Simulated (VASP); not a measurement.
Calculation: PBE GGA, VASP's PBE PAW potentials (set 64) (plane waves; VASP).

The input files of a VASP run:

File POSCAR:
```
IrO2
1.0
  4.5426442043   0.0000000000   0.0000000000
  0.0000000000   4.5426442043   0.0000000000
  0.0000000000   0.0000000000   3.1866841834
Ir O
2 4
Cart
  0.0000000000   0.0000000000   0.0000000000
  2.2713221022   2.2713221022   1.5933420917
  1.4004852942   1.4004852942   0.0000000000
  3.6718073963   0.8708368080   1.5933420917
  0.8708368080   3.6718073963   1.5933420917
  3.1421589101   3.1421589101   0.0000000000
```

KPOINTS:
```
K-points
0
G
  6 6 9
0 0 0
```

INCAR:
```
ALGO=Normal
EDIFF=1E-8
EDIFFG=-0.001
ENCUT=520
GGA=PE
IBRION=1
ISIF=2
ISMEAR=1
LASPH=.True.
LCHARG=.False.
LMAXMIX=6
LREAL=.False.
LWAVE=.False.
NELM=100
NSW=30
PREC=Accurate
SIGMA=0.1
SYSTEM=IrO2
```

POTCAR, in this order: Ir O (PBE.64 set). Program: vasp_std.

Task: What will the output report for the number of irreducible k-points (NKPTS), largest plane-wave count, number of space-group operations, FFT grid (NGX, NGY, NGZ)?

Result: 
```json
{
 "number of irreducible k-points (NKPTS)": "50",
 "largest_plane_wave_count": "1784",
 "number_of_space_group_operations": "16",
 "FFT grid (NGX, NGY, NGZ)": "36 × 36 × 24"
}
```

The compound is IrO2 in the rutile structure. This run relaxes the ions in a fixed cell. Symmetry was kept, so distortions that lower it aren't found. The start is the result of an earlier pass.
